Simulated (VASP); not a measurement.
# KCrO3 (Pm-3m) in VASP: single point with r2SCAN

Aim: the single point of KCrO3 with r2SCAN.

Program: VASP 6.6.1. These are calculated values, not measurements. Logs are shortened: lines on timing, memory, paths and dates and some standing lists are left out, and cuts for length are marked.

## 1. The cell of the first run

It takes space group Pm-3m (No. 221, cubic). Conventional cell: a = 3.733 Å, b = 3.733 Å, c = 3.733 Å, α = 90.00°, β = 90.00°, γ = 90.00°. Cr (site symmetry m-3m) has 6 O at 1.87 Å within 2.5 Å. Within 2.5 Å of O (site symmetry 4/mmm) lie 2 Cr at 1.87 Å. K (site symmetry m-3m) has 12 O at 2.64 Å and 8 Cr at 3.23 Å within 3.5 Å.

## 2. Single point, r2SCAN, collinear spin, ferromagnetic start

Input file POSCAR:

```
KCrO3
1.0
    3.7325279300      0.0000000000      0.0000000000
    0.0000000000      3.7325279300      0.0000000000
    0.0000000000      0.0000000000      3.7325279300
Cr O K
1 3 1
Direct
    0.0000000000      0.0000000000      0.0000000000
    0.5000000000      0.0000000000      0.0000000000
    0.0000000000      0.5000000000      0.0000000000
    0.0000000000      0.0000000000      0.5000000000
    0.5000000000      0.5000000000      0.5000000000
```

Input file INCAR.step1:

```
PREC     = Accurate       # precision mode
ENCUT    = 660            # plane-wave cutoff, eV
ISMEAR   = 0              # smearing method
SIGMA    = 0.0758         # smearing width, eV
LREAL    = False          # projectors in reciprocal space
LASPH    = True           # aspherical terms in the spheres
NELM     = 200            # most SCF steps
ISPIN    = 2              # spin polarisation
MAGMOM   = 2.47 0 0 0 0   # initial moments
LMAXMIX  = 4              # l up to which the mixer works
NBANDS   = 32             # bands
GGA      = PE             # functional
ALGO     = Normal         # electronic algorithm
EDIFF    = 1E-5           # SCF threshold, eV
LWAVE    = True           # write WAVECAR
LCHARG   = False          # write CHGCAR
GGA_COMPAT= False
```

Input file INCAR.step2:

```
PREC     = Accurate       # precision mode
ENCUT    = 660            # plane-wave cutoff, eV
EDIFF    = 1E-6           # SCF threshold, eV
ISMEAR   = 0              # smearing method
SIGMA    = 0.0758         # smearing width, eV
LREAL    = False          # projectors in reciprocal space
LASPH    = True           # aspherical terms in the spheres
NELM     = 200            # most SCF steps
ALGO     = Normal         # electronic algorithm
ISIF     = 2              # what is computed and relaxed
LWAVE    = False          # write WAVECAR
LCHARG   = True           # write CHGCAR
ISPIN    = 2              # spin polarisation
MAGMOM   = 2.47 0 0 0 0   # initial moments
LORBIT   = 11             # projections on sites
LMAXMIX  = 4              # l up to which the mixer works
METAGGA  = R2SCAN         # meta-GGA
LMIXTAU  = True         
LELF     = True           # ELF
LVHAR    = True         
NBANDS   = 32             # bands
ISTART   = 1            
GGA_COMPAT= False
```

Input file KPOINTS:

```
Automatic mesh
0
Gamma
  5 5 5
```

Potentials or basis: VASP PAW PBE potentials, release 64 (Cr_pv, O, K_sv).

On the command line:

```
cat potpaw_PBE.64/Cr_pv/POTCAR potpaw_PBE.64/O/POTCAR potpaw_PBE.64/K_sv/POTCAR > POTCAR
cp INCAR.step1 INCAR
mpirun -np 1 vasp_std > vasp.out
cp INCAR.step2 INCAR
mpirun -np 1 vasp_std > vasp.out
```

OUTCAR:

```text
PREC = Accurate
   ENCUT = 660
   EDIFF = 1E-6
   ISMEAR = 0
   LREAL = False
   LASPH = True
   NELM = 200
   ISIF = 2
   ISPIN = 2
   LORBIT = 11
   METAGGA = R2SCAN
   ISTART = 1

 ion  position               nearest neighbor table
   1  0.000  0.000  0.000-   2 1.87   3 1.87   4 1.87   4 1.87   3 1.87   2 1.87   5 3.23   5 3.23
                             5 3.23   5 3.23   5 3.23   5 3.23   5 3.23   5 3.23
   2  0.500  0.000  0.000-   1 1.87   1 1.87   5 2.64   5 2.64   5 2.64   5 2.64
   3  0.000  0.500  0.000-   1 1.87   1 1.87   5 2.64   5 2.64   5 2.64   5 2.64
   4  0.000  0.000  0.500-   1 1.87   1 1.87   5 2.64   5 2.64   5 2.64   5 2.64
   5  0.500  0.500  0.500-   2 2.64   3 2.64   4 2.64   2 2.64   3 2.64   2 2.64   4 2.64   2 2.64
                             3 2.64   4 2.64   3 2.64   4 2.64   1 3.23   1 3.23   1 3.23   1 3.23

  LATTYP: Found a simple cubic cell.
 ALAT       =     3.7325279300

  Lattice vectors:

 A1 = (   3.7325279300,   0.0000000000,   0.0000000000)
 A2 = (   0.0000000000,   3.7325279300,   0.0000000000)
 A3 = (   0.0000000000,   0.0000000000,   3.7325279300)

Analysis of symmetry for initial positions (statically):
=====================================================================
 Subroutine PRICEL returns:
 Original cell was already a primitive cell.

 Routine SETGRP: Setting up the symmetry group for a
 simple cubic supercell.

 Subroutine GETGRP returns: Found 48 space group operations
 (whereof 48 operations were pure point group operations)
 out of a pool of 48 trial point group operations.

The static configuration has the point symmetry O_h .

Analysis of symmetry for dynamics (positions and initial velocities):
=====================================================================
 Subroutine PRICEL returns:
 Original cell was already a primitive cell.

 Routine SETGRP: Setting up the symmetry group for a
 simple cubic supercell.

 Subroutine GETGRP returns: Found 48 space group operations
 (whereof 48 operations were pure point group operations)
 out of a pool of 48 trial point group operations.

The dynamic configuration has the point symmetry O_h .

Analysis of structural, dynamic, and magnetic symmetry:
=====================================================================
 Subroutine PRICEL returns:
 Original cell was already a primitive cell.

 Routine SETGRP: Setting up the symmetry group for a
 simple cubic supercell.

 Subroutine GETGRP returns: Found 48 space group operations
 (whereof 48 operations were pure point group operations)
 out of a pool of 48 trial point group operations.

The overall configuration has the point symmetry O_h .

 Subroutine INISYM returns: Found 48 space group operations
 (whereof 48 operations are pure point group operations),
 and found     1 'primitive' translations

----------------------------------------------------------------------------------------

                                     Primitive cell

  volume of cell :      52.0007

  direct lattice vectors                    reciprocal lattice vectors
     3.732527930  0.000000000  0.000000000     0.267914941  0.000000000  0.000000000
     0.000000000  3.732527930  0.000000000     0.000000000  0.267914941  0.000000000
     0.000000000  0.000000000  3.732527930     0.000000000  0.000000000  0.267914941

  length of vectors
     3.732527930  3.732527930  3.732527930     0.267914941  0.267914941  0.267914941

  position of ions in fractional coordinates (direct lattice)
     0.000000000  0.000000000  0.000000000
     0.500000000  0.000000000  0.000000000
     0.000000000  0.500000000  0.000000000
     0.000000000  0.000000000  0.500000000
     0.500000000  0.500000000  0.500000000

  ion indices of the primitive-cell ions
   primitive index   ion index
                 1           1
                 2           2
                 3           3
                 4           4
                 5           5

----------------------------------------------------------------------------------------

[... 29 lines left out ...]
  0.200000  0.200000  0.000000     12.000000
  0.400000  0.200000  0.000000     24.000000
  0.400000  0.400000  0.000000     12.000000
  0.200000  0.200000  0.200000      8.000000
  0.400000  0.200000  0.200000     24.000000
  0.400000  0.400000  0.200000     24.000000
  0.400000  0.400000  0.400000      8.000000
   k-points           NKPTS =     10   k-points in BZ     NKDIM =     10   number of bands    NBANDS=     32
   number of dos      NEDOS =    301   number of ions     NIONS =      5
   total plane-waves  NPLWV =  32768
   dimension x,y,z NGX =    32 NGY =   32 NGZ =   32
   dimension x,y,z NGXF=    64 NGYF=   64 NGZF=   64
   ions per type =               1   3   1
   NGX,Y,Z   is equivalent  to a cutoff of  14.25, 14.25, 14.25 a.u.
   NGXF,Y,Z  is equivalent  to a cutoff of  28.51, 28.51, 28.51 a.u.
 SYSTEM =  unknown system
   PREC   = accura    normal or accurate (medium, high low for compatibility)
   ISTART =      1    job   : 0-new  1-cont  2-samecut
   ICHARG =      0    charge: 1-file 2-atom 10-const
   ISPIN  =      2    spin polarized calculation?
   LNONCOLLINEAR =      F non collinear calculations
   LSORBIT =      F    spin-orbit coupling
   LASPH  =      T    aspherical Exc in radial PAW
   ENCUT  =  660.0 eV  48.51 Ry    6.96 a.u.   7.82  7.82  7.82*2*pi/ulx,y,z
   NELM   =    200;   NELMIN=  2; NELMDL=  0     # of ELM steps
   EDIFF  = 0.1E-05   stopping-criterion for ELM
   LREAL  =      F    real-space projection
   EDIFFG = 0.1E-04   stopping-criterion for IOM
   NSW    =      0    number of steps for IOM
   IBRION =     -1    ionic relax: 0-MD 1-quasi-New 2-CG
   NFREE  =      0    steps in history (QN), initial steepest desc. (CG)
   ISIF   =      2    stress and relaxation
   ISYM   =      2    0-nonsym 1-usesym 2-fastsym
   POTIM  = 0.5000    time-step for ionic-motion
   TEBEG  =    0.0;   TEEND  =   0.0 temperature during run
   PSTRESS=    0.0 pullay stress
   NELECT =      39.0000    total number of electrons
   NUPDOWN=      -1.0000    fix difference up-down
   EMIN   =  10.00;   EMAX   =-10.00  energy-range for DOS
   EFERMI =   0.00;   METHOD = LEGACY
   ISMEAR =     0;   SIGMA  =   0.08  broadening in eV -4-tet -1-fermi 0-gaus
   EFERMI_NEDOS =   21; number of points for ismear=-14 and -15
   IALGO  =     38    algorithm
   IMIX   =      4    mixing-type and parameters
     AMIX     =   0.40;   BMIX     =  1.00
     AMIX_MAG =   1.60;   BMIX_MAG =  1.00
  volume/ion in A,a.u.               =      10.40        70.18
  Fermi-wavevector in a.u.,A,eV,Ry     =   1.487396  2.810771 30.100810  2.212347
  Thomas-Fermi vector in A             =   2.600562
   LORBIT       =     11    0 simple, 1 ext, 2 COOP (PROOUT), +10 PAW based schemes
   METAGGA = R2SCAN    functional components
   LHFCALC =     F    Hartree Fock is set to
   AEXX    =    0.0000 exact exchange contribution
   IVDW    =     0    specifies the selected vdW correction
   LEPSILON=     F    determine dielectric tensor
   LRPA    =     F    only Hartree local field effects (RPA)
 spin polarized calculation
 Gauss-broadening in eV      SIGMA  =   0.08
  energy-cutoff  :      660.00
  volume of cell :       52.00
 maximum number of plane-waves:      2007
 NGX is ok and might be reduce to    32
   NGX = 15   NGY = 15   NGZ = 15

 number of electron      39.0000021 magnetization       0.7603947

 Free energy of the ion-electron system (eV)
  ---------------------------------------------------
  ext. energy  EPLUGINS =         0.00000000
  ---------------------------------------------------
  free energy    TOTEN  =       -47.99719007 eV

  energy without entropy =      -47.98979939  energy(sigma->0) =      -47.99349473

 E-fermi :   3.4592     XC(G=0): -12.3565

 val. band max:        3.3847178684   @ k =   0.2000   0.2000   0.0000
 cond. band min:       3.4657576021   @ k =   0.4000   0.2000   0.2000
 fundamental gap:      0.0810397337
 Fermi energy:         3.4592229189

 spin component 1

 k-point     1 :       0.0000    0.0000    0.0000
  band No.  band energies     occupation
      1     -43.2993      1.00000
      2     -43.2993      1.00000
      3     -43.2993      1.00000
      4     -25.0653      1.00000
      5     -16.1846      1.00000
      6     -14.8965      1.00000
[... 329 lines left out ...]
     30      16.5354      0.00000
     31      17.6076      0.00000
 Fermi energy:         3.4592229189

 spin component 2

 k-point     1 :       0.0000    0.0000    0.0000
  band No.  band energies     occupation
      1     -42.0546      1.00000
      2     -42.0546      1.00000
      3     -42.0546      1.00000
      4     -25.0744      1.00000
      5     -16.2481      1.00000
      6     -14.9730      1.00000
[... 329 lines left out ...]
     30      16.5309      0.00000
     31      17.6363      0.00000
 [bands above 31 left out]

------------------------ aborting loop because EDIFF is reached ----------------------------------------

  FORCE on cell =-STRESS in cart. coord.  units (eV):
  Direction    XX          YY          ZZ          XY          YZ          ZX
  --------------------------------------------------------------------------------------
  -------------------------------------------------------------------------------------
  Total        0.8612009      0.8612009      0.8612009      0.0000000     -0.0000000      0.0000000
  in kB       26.5341901     26.5341901     26.5341901      0.0000000     -0.0000000      0.0000000
  external PRESSURE =      26.5341901 kB  Pullay stress =       0.0000000 kB

 VOLUME and BASIS-vectors are now :
 -----------------------------------------------------------------------------
  energy-cutoff  :      660.00
  volume of cell :       52.00
      direct lattice vectors                 reciprocal lattice vectors
     3.732527930  0.000000000  0.000000000     0.267914941  0.000000000  0.000000000
     0.000000000  3.732527930  0.000000000     0.000000000  0.267914941  0.000000000
     0.000000000  0.000000000  3.732527930     0.000000000  0.000000000  0.267914941

 POSITION                                       TOTAL-FORCE (eV/Angst)
 -----------------------------------------------------------------------------------
      0.00000      0.00000      0.00000         0.000000      0.000000      0.000000
      1.86626      0.00000      0.00000         0.000000      0.000000      0.000000
      0.00000      1.86626      0.00000         0.000000      0.000000      0.000000
      0.00000      0.00000      1.86626         0.000000      0.000000      0.000000
      1.86626      1.86626      1.86626         0.000000      0.000000      0.000000
 -----------------------------------------------------------------------------------
    total drift:                                0.000000      0.000000     -0.000000

  FREE ENERGIE OF THE ION-ELECTRON SYSTEM (eV)
  ---------------------------------------------------
  free  energy   TOTEN  =       -47.9971900679 eV

  energy  without entropy=      -47.9897993897  energy(sigma->0) =      -47.99349473

 total charge

# of ion       s       p       d       tot
------------------------------------------
    1        0.664   6.520   3.965  11.150
    2        1.577   3.462   0.000   5.039
    3        1.577   3.462   0.000   5.039
    4        1.577   3.462   0.000   5.039
    5        1.969   5.724   0.066   7.758
--------------------------------------------------
tot          7.363  22.630   4.031  34.024

 magnetization (x)

# of ion       s       p       d       tot
------------------------------------------
    1        0.071   0.008   0.868   0.948
    2       -0.001  -0.040   0.000  -0.041
    3       -0.001  -0.040   0.000  -0.041
    4       -0.001  -0.040   0.000  -0.041
    5       -0.000  -0.004  -0.000  -0.004
--------------------------------------------------
tot          0.069  -0.116   0.868   0.821
```

Run time: 9.3 min. Hardware: 1 thread of Intel Xeon 8259CL, shared host; peak memory 0.21 GiB.

Results:

| Item | Value |
| --- | --- |
| Free energy | -47.9972 eV |
| Pressure | 2.7 GPa |
| Net moment | 0.76 μB per cell |
| Site moments | Cr +0.95; O -0.04; K -0.00 μB |
| Valence electrons inside the program's atomic spheres | Cr 11.15; O 5.04; K 7.76 |

Levels at points of the mesh, in eV from the Fermi level:
Spin up:
```
           k point  band 18  band 19  band 20  band 21  band 22  band 23
(0.00, 0.00, 0.00)    -1.65    -1.65    -0.92    -0.92    -0.92     0.37
```
Spin down:
| k point | band 16 | band 17 | band 18 | band 19 | band 20 | band 21 | band 22 | band 23 |
| --- | --- | --- | --- | --- | --- | --- | --- | --- |
| (0.00, 0.00, 0.00) | -1.74 | -1.01 | -1.01 | -1.01 | -0.19 | -0.19 | -0.19 | 1.38 |

Caveat: the PAW data sets were made with another functional, which shifts forces and pressure a little; a cell with one magnetic atom can't hold antiferromagnetic order, which such compounds often take; semilocal functionals often make such compounds metallic where correlation or magnetic order opens a gap, which also shifts bond lengths.
